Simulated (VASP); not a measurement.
Method: AM05 GGA, VASP's PBE PAW potentials (set 64) (plane waves; VASP).

The input files of a VASP run:

POSCAR:
```
PbI2
1
    2.3102853697    -4.0015318046    -0.0000000000
    2.3102853697     4.0015318046     0.0000000000
    0.0000000000    -0.0000000000     8.1018452748
Pb I
1 2
Direct
  1.0000000000   0.0000000000   0.0000000000
  0.3333330000   0.6666670000   0.2260975129
  0.6666670000   0.3333330000   0.7739024871
```

### KPOINTS
```
k-points along high-symmetry lines
10
Line-mode
Reciprocal
  0.000000   0.000000   0.000000 ! GAMMA
  0.500000  -0.000000   0.000000 ! M

  0.500000  -0.000000   0.000000 ! M
  0.333333   0.333333   0.000000 ! K

  0.333333   0.333333   0.000000 ! K
  0.000000   0.000000   0.000000 ! GAMMA

  0.000000   0.000000   0.000000 ! GAMMA
  0.000000   0.000000   0.500000 ! A

  0.000000   0.000000   0.500000 ! A
  0.500000  -0.000000   0.500000 ! L

  0.500000  -0.000000   0.500000 ! L
  0.333333   0.333333   0.500000 ! H

  0.333333   0.333333   0.500000 ! H
  0.000000   0.000000   0.500000 ! A

  0.500000  -0.000000   0.500000 ! L
  0.500000  -0.000000   0.000000 ! M

  0.333333   0.333333   0.500000 ! H
  0.333333   0.333333   0.000000 ! K
```

INCAR:
```
! general
SYSTEM  = PbI2
PREC    = Accurate
ENCUT   = 520
LREAL   = .FALSE.
LASPH   = .TRUE.
ICHARG  = 11

! electronic loop
EDIFF   = 1E-7
NELM    = 100
ALGO    = Normal
LMAXMIX = 4

! smearing
ISMEAR  = 0
SIGMA   = 0.05

! functional
GGA     = AM

! output
LWAVE   = .FALSE.
LCHARG  = .FALSE.
LORBIT  = 11
```

POTCAR, in this order: Pb_d I (PBE.64 set). Program: vasp_std. Read from the step before: CHGCAR.

The run wrote:

OUTCAR:
```
 ion  position               nearest neighbor table
   1  0.000  0.000  0.000-   2 3.24   3 3.24   3 3.24   2 3.24   3 3.24   2 3.24
   2  0.333  0.667  0.226-   1 3.24   1 3.24   1 3.24
   3  0.667  0.333  0.774-   1 3.24   1 3.24   1 3.24
  LATTYP: Found a hexagonal cell.
 ALAT       =     4.6205708817
 C/A-ratio  =     1.7534294965
 Subroutine PRICEL returns:
 Original cell was already a primitive cell.
 Subroutine GETGRP returns: Found 12 space group operations
The static configuration has the point symmetry D_3d.
The dynamic configuration has the point symmetry D_3d.
 Subroutine INISYM returns: Found 12 space group operations
   k-points           NKPTS =     90   k-points in BZ     NKDIM =     90   number of bands    NBANDS=     18
   number of dos      NEDOS =    301   number of ions     NIONS =      3
   total plane-waves  NPLWV =  77760
   dimension x,y,z NGX =    36 NGY =   36 NGZ =   60
   dimension x,y,z NGXF=    72 NGYF=   72 NGZF=  120
   ions per type =               1   2
   PREC   = accura    normal or accurate (medium, high low for compatibility)
   ISTART =      0    job   : 0-new  1-cont  2-samecut
   ICHARG =     11    charge: 1-file 2-atom 10-const
   ISPIN  =      1    spin polarized calculation?
   LNONCOLLINEAR =      F non collinear calculations
   LSORBIT =      F    spin-orbit coupling
...
```

File OSZICAR:
```
       N       E                     dE             d eps       ncg     rms          rms(c)
DAV:   1     0.234470447293E+03    0.23447E+03   -0.11622E+04  3240   0.132E+03
DAV:   2     0.128144026688E+02   -0.22166E+03   -0.21700E+03  3932   0.318E+02
DAV:   3    -0.754222477076E+01   -0.20357E+02   -0.19988E+02  4164   0.106E+02
DAV:   4    -0.825249112803E+01   -0.71027E+00   -0.70939E+00  4320   0.258E+01
DAV:   5    -0.826516067287E+01   -0.12670E-01   -0.12668E-01  4104   0.286E+00
DAV:   6    -0.826554959394E+01   -0.38892E-03   -0.38892E-03  4528   0.495E-01
DAV:   7    -0.826555453564E+01   -0.49417E-05   -0.49415E-05  4150   0.549E-02
DAV:   8    -0.826555470765E+01   -0.17200E-06   -0.17201E-06  4528   0.919E-03
DAV:   9    -0.826555470882E+01   -0.11760E-08   -0.12095E-08  2954   0.871E-04
   1 F= -.82655547E+01 E0= -.82655547E+01  d E =-.541110E-12
```

OUTCAR:
```
 val. band max:        0.9471667107   @ k =   0.1111   0.1111   0.5000

 cond. band min:       3.3769809420   @ k =   0.0000   0.0000   0.5000



 k-point     1 :       0.0000    0.0000    0.0000
  band No.  band energies     occupation
      1     -14.9263      2.00000
      2     -14.9263      2.00000
      3     -14.9194      2.00000
      4     -14.9090      2.00000
      5     -14.9090      2.00000
      6     -10.8586      2.00000
      7     -10.2995      2.00000
      8      -5.6257      2.00000
      9       0.1210      2.00000
     10       0.1210      2.00000
     11       0.1907      2.00000
     12       0.3499      2.00000
     13       0.3499      2.00000
     14       0.3555      2.00000
     15       3.4662      0.00000
     16       4.3994      0.00000
     17       4.3994      0.00000
     18       6.9855      0.00000

 k-point     2 :       0.0556    0.0000    0.0000
  band No.  band energies     occupation
      1     -14.9274      2.00000
      2     -14.9260      2.00000
      3     -14.9191      2.00000
      4     -14.9092      2.00000
      5     -14.9088      2.00000
      6     -10.8457      2.00000
      7     -10.2925      2.00000
      8      -5.6393      2.00000
      9      -0.1107      2.00000
     10       0.0664      2.00000
     11       0.1705      2.00000
     12       0.2926      2.00000
     13       0.3718      2.00000
     14       0.5535      2.00000
     15       3.5626      0.00000
     16       4.3548      0.00000
     17       4.4310      0.00000
     18       7.1104      0.00000

 k-point     3 :       0.1111    0.0000    0.0000
  band No.  band energies     occupation
      1     -14.9307      2.00000
      2     -14.9253      2.00000
      3     -14.9182      2.00000
      4     -14.9095      2.00000
      5     -14.9081      2.00000
      6     -10.8076      2.00000
      7     -10.2726      2.00000
      8      -5.6803      2.00000
      9      -0.4330      2.00000
     10      -0.0550      2.00000
...
```

The density is held fixed in this step, so its total energy and stress have no physical meaning. Without a dispersion term in the relaxation, distances and binding between the weakly bound layers, chains or molecules are unreliable, and so is what depends on them. Unless said otherwise, spin-orbit coupling is left out, though it shifts the bands of the heavy elements here.

The compound is PbI2 in the 1T layered structure. It was relaxed first, which changed the volume by +19 %.
